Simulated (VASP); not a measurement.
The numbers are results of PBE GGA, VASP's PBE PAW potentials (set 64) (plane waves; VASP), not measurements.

VASP ran on this input.

File KPOINTS:
```
Automatic
0
G
 7 7 7
0 0 0
```

**INCAR**
```
SYSTEM = TlBr
PREC = Accurate
ENCUT = 500
EDIFF = 1E-6
NELM = 100
ALGO = Normal
LREAL = .FALSE.
LASPH = .TRUE.
ISMEAR = 0
SIGMA = 0.05
GGA = PE
LMAXMIX = 4
LWAVE = .FALSE.
LCHARG = .FALSE.
IBRION = 2
ISIF = 3
NSW = 40
EDIFFG = -0.02
PSTRESS = 100
```

POSCAR:
```
TlBr
1
    3.7146328552     0.0000000000    -0.0000000000
    0.0000000000     3.7146328552    -0.0000000000
    0.0000000000    -0.0000000000     3.7146328552
Tl Br
1 1
Direct
  0.0000000000   0.0000000000   0.0000000000
  0.5000000000   0.5000000000   0.5000000000
```

POTCAR, in this order: Tl_d Br (PBE.64 set). Program: vasp_std.

Output

File OSZICAR:
```
       N       E                     dE             d eps       ncg     rms          rms(c)
DAV:   1     0.978405275633E+02    0.97841E+02   -0.10161E+04   576   0.124E+03
DAV:   2    -0.196255077490E+01   -0.99803E+02   -0.97691E+02   710   0.253E+02
DAV:   3    -0.532302537603E+01   -0.33605E+01   -0.33563E+01   608   0.423E+01
DAV:   4    -0.534032086189E+01   -0.17295E-01   -0.17295E-01   668   0.370E+00
DAV:   5    -0.534047005909E+01   -0.14920E-03   -0.14920E-03   620   0.329E-01    0.480E+00
DAV:   6    -0.518987985004E+01    0.15059E+00   -0.26867E-01   596   0.334E+00    0.289E+00
DAV:   7    -0.517665025549E+01    0.13230E-01   -0.10218E-01   620   0.181E+00    0.113E+00
DAV:   8    -0.517692893425E+01   -0.27868E-03   -0.11555E-02   590   0.877E-01    0.125E-01
DAV:   9    -0.517685139395E+01    0.77540E-04   -0.54179E-04   638   0.200E-01    0.448E-02
DAV:  10    -0.517690037210E+01   -0.48978E-04   -0.16991E-04   620   0.887E-02    0.172E-02
DAV:  11    -0.517689902895E+01    0.13432E-05   -0.45456E-05   596   0.559E-02    0.787E-03
DAV:  12    -0.517689889421E+01    0.13474E-06   -0.47154E-06   596   0.165E-02
   1 F= -.19777305E+01 E0= -.19777305E+01  d E =-.197773E+01
```

**OUTCAR**
```
------------------------ aborting loop because EDIFF is reached ----------------------------------------
  FORCE on cell =-STRESS in cart. coord.  units (eV):
  Direction    XX          YY          ZZ          XY          YZ          ZX
  --------------------------------------------------------------------------------------
  Total        3.2024259      3.2024259      3.2024259      0.0000000     -0.0000000     -0.0000000
  in kB      100.1018218    100.1018218    100.1018218      0.0000000     -0.0000000     -0.0000000
  external PRESSURE =       0.1018218 kB  Pullay stress =     100.0000000 kB
  volume of cell :       51.26
      direct lattice vectors                 reciprocal lattice vectors
     3.714632855  0.000000000  0.000000000     0.269205609  0.000000000  0.000000000
     0.000000000  3.714632855  0.000000000     0.000000000  0.269205609  0.000000000
     0.000000000  0.000000000  3.714632855     0.000000000  0.000000000  0.269205609
  FREE ENERGIE OF THE ION-ELECTRON SYSTEM (eV)
  ---------------------------------------------------
  free  energy   TOTEN  =        -5.1768988942 eV

  energy  without entropy=       -5.1768988942  energy(sigma->0) =       -5.17689889
  enthalpy is  TOTEN    =        -1.9777304705 eV   P V=        3.1991684237

 reached required accuracy - stopping structural energy minimisation
```
(Selected blocks of OUTCAR.)

The compound is TlBr in the CsCl type structure. It was relaxed first under an external pressure of 10 GPa.
